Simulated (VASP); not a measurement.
# Ba3Hg (Pm-3m) in VASP: notebook, part 2 of 3

VASP 6.6.1. Earlier steps stand in the parts before.

**3. Single point, PBEsol**

This run uses another cell than the first one, of 41.24 Å³/atom.

File INCAR:

```
SYSTEM = Ba3Hg
PREC     = Accurate       ! precision mode
ENCUT    = 520            ! plane-wave cutoff, eV
EDIFF    = 1E-6           ! SCF threshold, eV
ISMEAR   = -1             ! smearing method
SIGMA    = 0.1            ! smearing width, eV
LREAL    = .FALSE.        ! projectors in reciprocal space
LASPH    = .TRUE.         ! aspherical terms in the spheres
NELM     = 60             ! most SCF steps
ALGO     = Normal         ! electronic algorithm
ISIF     = 2              ! what is computed and relaxed
LWAVE    = .FALSE.        ! write WAVECAR
LCHARG   = .FALSE.        ! write CHGCAR
GGA      = PS             ! functional
NBANDS   = 29             ! bands
```

File KPOINTS:

```
regular mesh
0
G
  8 8 8
  0 0 0
```

File POSCAR:

```
Ba3Hg
1.0
    5.4845722041      0.0000000000      0.0000000000
    0.0000000000      5.4845722041      0.0000000000
    0.0000000000      0.0000000000      5.4845722041
Hg Ba
1 3
Direct
    0.0000000000      0.0000000000      0.0000000000
    0.0000000000      0.5000000000      0.5000000000
    0.5000000000      0.0000000000      0.5000000000
    0.5000000000      0.5000000000      0.0000000000
```

Potentials or basis: VASP PAW PBE potentials, release 64 (Hg, Ba_sv).

Run with:

```bash
$ cat potpaw_PBE.64/Hg/POTCAR potpaw_PBE.64/Ba_sv/POTCAR > POTCAR
$ mpirun -np 1 vasp_std > vasp.out
```

OUTCAR:

```text
SYSTEM = Ba3Hg
   PREC = Accurate
   ENCUT = 520
   EDIFF = 1E-6
   ISMEAR = -1
   LREAL = .FALSE.
   LASPH = .TRUE.
   NELM = 60
   ISIF = 2
   GGA = PS

 ion  position               nearest neighbor table
   1  0.000  0.000  0.000-   2 3.88   3 3.88   4 3.88   2 3.88   3 3.88   2 3.88   4 3.88   2 3.88
                             3 3.88   4 3.88   3 3.88   4 3.88
   2  0.000  0.500  0.500-   1 3.88   3 3.88   4 3.88   1 3.88   4 3.88   1 3.88   3 3.88   1 3.88
                             3 3.88   4 3.88   4 3.88   3 3.88
   3  0.500  0.000  0.500-   1 3.88   2 3.88   4 3.88   1 3.88   4 3.88   2 3.88   4 3.88   4 3.88
                             1 3.88   2 3.88   1 3.88   2 3.88
   4  0.500  0.500  0.000-   1 3.88   2 3.88   3 3.88   2 3.88   3 3.88   1 3.88   3 3.88   3 3.88
                             1 3.88   2 3.88   2 3.88   1 3.88

  LATTYP: Found a simple cubic cell.
 ALAT       =     5.4845722041

  Lattice vectors:

 A1 = (   5.4845722041,   0.0000000000,   0.0000000000)
 A2 = (   0.0000000000,   5.4845722041,   0.0000000000)
 A3 = (   0.0000000000,   0.0000000000,   5.4845722041)

Analysis of symmetry for initial positions (statically):
=====================================================================
 Subroutine PRICEL returns:
 Original cell was already a primitive cell.

 Routine SETGRP: Setting up the symmetry group for a
 simple cubic supercell.

 Subroutine GETGRP returns: Found 48 space group operations
 (whereof 48 operations were pure point group operations)
 out of a pool of 48 trial point group operations.

The static configuration has the point symmetry O_h .

Analysis of symmetry for dynamics (positions and initial velocities):
=====================================================================
 Subroutine PRICEL returns:
 Original cell was already a primitive cell.

 Routine SETGRP: Setting up the symmetry group for a
 simple cubic supercell.

 Subroutine GETGRP returns: Found 48 space group operations
 (whereof 48 operations were pure point group operations)
 out of a pool of 48 trial point group operations.

The dynamic configuration has the point symmetry O_h .

 Subroutine INISYM returns: Found 48 space group operations
 (whereof 48 operations are pure point group operations),
 and found     1 'primitive' translations

----------------------------------------------------------------------------------------

                                     Primitive cell

  volume of cell :     164.9789

  direct lattice vectors                    reciprocal lattice vectors
     5.484572204  0.000000000  0.000000000     0.182329626  0.000000000  0.000000000
     0.000000000  5.484572204  0.000000000     0.000000000  0.182329626  0.000000000
     0.000000000  0.000000000  5.484572204     0.000000000  0.000000000  0.182329626

  length of vectors
     5.484572204  5.484572204  5.484572204     0.182329626  0.182329626  0.182329626

  position of ions in fractional coordinates (direct lattice)
     0.000000000  0.000000000  0.000000000
     0.000000000  0.500000000  0.500000000
     0.500000000  0.000000000  0.500000000
     0.500000000  0.500000000  0.000000000

  ion indices of the primitive-cell ions
[... 28 lines left out ...]
 ===========================================

 Found     35 irreducible k-points:

 Following reciprocal coordinates:
            Coordinates               Weight
  0.000000  0.000000  0.000000      1.000000
  0.125000  0.000000  0.000000      6.000000
  0.250000  0.000000  0.000000      6.000000
  0.375000  0.000000  0.000000      6.000000
  0.500000  0.000000  0.000000      3.000000
  0.125000  0.125000  0.000000     12.000000
[... 16 lines left out ...]
  0.375000  0.375000  0.125000     24.000000
  0.500000  0.375000  0.125000     24.000000
 [... further k-points ...]
   k-points           NKPTS =     35   k-points in BZ     NKDIM =     35   number of bands    NBANDS=     29
   number of dos      NEDOS =    301   number of ions     NIONS =      4
   total plane-waves  NPLWV =  74088
   dimension x,y,z NGX =    42 NGY =   42 NGZ =   42
   dimension x,y,z NGXF=    84 NGYF=   84 NGZF=   84
   ions per type =               1   3
   NGX,Y,Z   is equivalent  to a cutoff of  12.73, 12.73, 12.73 a.u.
   NGXF,Y,Z  is equivalent  to a cutoff of  25.46, 25.46, 25.46 a.u.
 SYSTEM =  Ba3Hg
   PREC   = accura    normal or accurate (medium, high low for compatibility)
   ISTART =      0    job   : 0-new  1-cont  2-samecut
   ICHARG =      2    charge: 1-file 2-atom 10-const
   ISPIN  =      1    spin polarized calculation?
   LNONCOLLINEAR =      F non collinear calculations
   LSORBIT =      F    spin-orbit coupling
   LASPH  =      T    aspherical Exc in radial PAW
   ENCUT  =  520.0 eV  38.22 Ry    6.18 a.u.  10.20 10.20 10.20*2*pi/ulx,y,z
   NELM   =     60;   NELMIN=  2; NELMDL= -5     # of ELM steps
   EDIFF  = 0.1E-05   stopping-criterion for ELM
   LREAL  =      F    real-space projection
   EDIFFG = 0.1E-04   stopping-criterion for IOM
   NSW    =      0    number of steps for IOM
   IBRION =     -1    ionic relax: 0-MD 1-quasi-New 2-CG
   NFREE  =      0    steps in history (QN), initial steepest desc. (CG)
   ISIF   =      2    stress and relaxation
   ISYM   =      2    0-nonsym 1-usesym 2-fastsym
   POTIM  = 0.5000    time-step for ionic-motion
   TEBEG  =    0.0;   TEEND  =   0.0 temperature during run
   PSTRESS=    0.0 pullay stress
   NELECT =      42.0000    total number of electrons
   NUPDOWN=      -1.0000    fix difference up-down
   EMIN   =  10.00;   EMAX   =-10.00  energy-range for DOS
   EFERMI =   0.00;   METHOD = LEGACY
   ISMEAR =    -1;   SIGMA  =   0.10  broadening in eV -4-tet -1-fermi 0-gaus
   EFERMI_NEDOS =   21; number of points for ismear=-14 and -15
   IALGO  =     38    algorithm
   IMIX   =      4    mixing-type and parameters
     AMIX     =   0.40;   BMIX     =  1.00
     AMIX_MAG =   1.60;   BMIX_MAG =  1.00
  volume/ion in A,a.u.               =      41.24       278.33
  Fermi-wavevector in a.u.,A,eV,Ry     =   1.037565  1.960713 14.647222  1.076540
  Thomas-Fermi vector in A             =   2.172008
   LORBIT       =      0    0 simple, 1 ext, 2 COOP (PROOUT), +10 PAW based schemes
   GGA     = PS    functional components
   LHFCALC =     F    Hartree Fock is set to
   AEXX    =    0.0000 exact exchange contribution
   IVDW    =     0    specifies the selected vdW correction
   LEPSILON=     F    determine dielectric tensor
   LRPA    =     F    only Hartree local field effects (RPA)
 non-spin polarized calculation
  energy-cutoff  :      520.00
  volume of cell :      164.98
 maximum number of plane-waves:      4468
 NGX is ok and might be reduce to    42
   NGX = 21   NGY = 21   NGZ = 21

 number of electron      42.0000002 magnetization

 Free energy of the ion-electron system (eV)
  ---------------------------------------------------
  ext. energy  EPLUGINS =         0.00000000
  ---------------------------------------------------
  free energy    TOTEN  =        -7.57331234 eV

  energy without entropy =       -7.37335800  energy(sigma->0) =       -7.47333517

 E-fermi :   2.6251     XC(G=0):  -8.8744

 val. band max:        2.6176811705   @ k =   0.2500   0.1250   0.0000
 cond. band min:       2.6439145834   @ k =   0.5000   0.2500   0.2500
 fundamental gap:      0.0262334129
 Fermi energy:         2.6251188297

 k-point     1 :       0.0000    0.0000    0.0000
  band No.  band energies     occupation
      1     -26.0134      2.00000
      2     -25.7883      2.00000
      3     -25.7883      2.00000
      4     -11.6775      2.00000
      5     -11.6775      2.00000
      6     -11.6775      2.00000
[... 757 lines left out ...]
     28       5.6031      0.00000
     29       5.6055      0.00000

 [... further k-points ...]

------------------------ aborting loop because EDIFF is reached ----------------------------------------

  FORCE on cell =-STRESS in cart. coord.  units (eV):
  Direction    XX          YY          ZZ          XY          YZ          ZX
  --------------------------------------------------------------------------------------
  -------------------------------------------------------------------------------------
  Total        0.2844249      0.2844249      0.2844249      0.0000000      0.0000000     -0.0000000
  in kB        2.7621673      2.7621673      2.7621673      0.0000000      0.0000000     -0.0000000
  external PRESSURE =       2.7621673 kB  Pullay stress =       0.0000000 kB

 VOLUME and BASIS-vectors are now :
 -----------------------------------------------------------------------------
  energy-cutoff  :      520.00
  volume of cell :      164.98
      direct lattice vectors                 reciprocal lattice vectors
     5.484572204  0.000000000  0.000000000     0.182329626  0.000000000  0.000000000
     0.000000000  5.484572204  0.000000000     0.000000000  0.182329626  0.000000000
     0.000000000  0.000000000  5.484572204     0.000000000  0.000000000  0.182329626

 POSITION                                       TOTAL-FORCE (eV/Angst)
 -----------------------------------------------------------------------------------
      0.00000      0.00000      0.00000         0.000000      0.000000      0.000000
      0.00000      2.74229      2.74229         0.000000      0.000000      0.000000
      2.74229      0.00000      2.74229         0.000000      0.000000      0.000000
      2.74229      2.74229      0.00000         0.000000      0.000000      0.000000
 -----------------------------------------------------------------------------------
    total drift:                                0.000000     -0.000000     -0.000000

  FREE ENERGIE OF THE ION-ELECTRON SYSTEM (eV)
  ---------------------------------------------------
  free  energy   TOTEN  =        -7.5733123383 eV

  energy  without entropy=       -7.3733579957  energy(sigma->0) =       -7.47333517
```

It took 3.2 min on 1 thread of Intel Xeon 8259CL, shared host; peak memory 0.35 GiB.

Results:

| Item | Value |
| --- | --- |
| Free energy | -7.5733 eV |
| Pressure | 0.3 GPa |
| Band gap on the k mesh | zero (bands 21 and 22 overlap by 0.30 eV) |

Levels at points of the mesh, in eV from the Fermi level:
| k point | band 17 | band 18 | band 19 | band 20 | band 21 | band 22 | band 23 | band 24 | band 25 | band 26 |
| --- | --- | --- | --- | --- | --- | --- | --- | --- | --- | --- |
| (0.00, 0.00, 0.00) | -6.71 | -5.17 | -2.02 | -0.02 | -0.02 | 0.03 | 0.03 | 0.03 | 1.92 | 1.92 |
| (0.50, 0.00, 0.00) | -6.65 | -4.35 | -1.77 | -0.68 | 0.12 | 0.12 | 0.28 | 1.37 | 2.06 | 2.06 |
| (0.50, 0.50, 0.00) | -6.63 | -4.21 | -0.76 | -0.76 | -0.37 | 0.57 | 0.74 | 0.74 | 1.13 | 2.11 |
| (0.50, 0.50, 0.50) | -6.64 | -4.68 | -0.48 | -0.48 | -0.48 | 0.92 | 0.92 | 0.92 | 1.93 | 1.93 |

Caveat: the PAW data sets were made with another functional, which shifts forces and pressure a little; spin-orbit coupling is left out, which moves the levels of the heavy elements.

**4. Single point, PBEsol**

This run uses another cell than the first one, of 41.24 Å³/atom.

File INCAR:

```
  PREC = Accurate
  ENCUT = 520
  EDIFF = 1E-6
  ISMEAR = -1
  SIGMA = 0.1
  LREAL = F
  LASPH = T
  NELM = 80
  ALGO = Normal
  ISIF = 2
  LWAVE = F
  LCHARG = F
  GGA = PS
  NBANDS = 29
```

File KPOINTS:

```
regular mesh
0
Gamma
  9 9 9
```

POSCAR is that of step 3.

Run with:

```bash
$ cat potpaw_PBE.64/Hg/POTCAR potpaw_PBE.64/Ba_sv/POTCAR > POTCAR
$ mpirun -np 1 vasp_std > vasp.out
```

It took 65 s on 1 thread of Intel Xeon 6975P-C (Granite Rapids), shared host; peak memory 0.35 GiB.

It converged, with:

```yaml
Free_energy: -7.5731 eV
Pressure: 0.3 GPa
Band_gap_on_the_k_mesh: zero (bands 21 and 22 overlap by 0.33 eV)
```

Levels at points of the mesh, in eV from the Fermi level:
| k point | band 17 | band 18 | band 19 | band 20 | band 21 | band 22 | band 23 | band 24 | band 25 | band 26 |
| --- | --- | --- | --- | --- | --- | --- | --- | --- | --- | --- |
| (0.00, 0.00, 0.00) | -6.71 | -5.17 | -2.02 | -0.02 | -0.02 | 0.02 | 0.02 | 0.02 | 1.92 | 1.92 |

Caveat: the PAW data sets were made with another functional, which shifts forces and pressure a little; spin-orbit coupling is left out, which moves the levels of the heavy elements.

(Continued in part 3 of 3.)
